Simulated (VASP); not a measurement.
Crystal: BeCdO2.

```
Be Cd O
1.0
     3.05030    0.00000    0.00000
    -1.52515    2.64164    0.00000
     0.00000    0.00000    5.44214
Be Cd O
1 1 2
Direct
  0.33333 0.66667 0.01461
  0.66667 0.33333 0.52170
  0.33333 0.66667 0.29861
  0.66667 0.33333 0.91508
```

The cell was built by a generator and needn't be a form met in nature.

Base run:

```yaml
Program: VASP 6.6.1
Functional: r2SCAN
Potentials_or_basis: VASP PAW PBE potentials, release 64 (Be, Cd, O)
Cutoff: 520 eV
k_mesh: 6 × 6 × 4
Occupations: gaussian, width 0.01 eV
Spin: no spin polarisation
```

Its results: band gap on the k mesh 1.25 eV, direct; pressure 1.7 GPa; largest force 0.267 eV/Å.

Task: The run is repeated on the same cell with these changes: functional from r2SCAN to HSE06; k mesh from 6 × 6 × 4 to 6 × 6 × 2. What comes out?

Result: Band gap on the k mesh 2.25 eV, direct; pressure 1.1 GPa; largest force 0.119 eV/Å.

Several settings changed at once, so the effect can't be laid on one alone.

Caveats: some runs use coarse meshes; the PAW data sets were made with another functional, which shifts forces and pressure a little.

Wall-clock times with 4 atoms in the input: r2SCAN single point, 80 s; HSE06 single point, 21 min. They ran on one MPI rank of AMD EPYC 7R13 (Zen 3). Launch command: `mpirun -np 1 vasp_std > vasp.out`. This isn't a like-for-like benchmark. The hosts were shared with other jobs, which can slow a run.
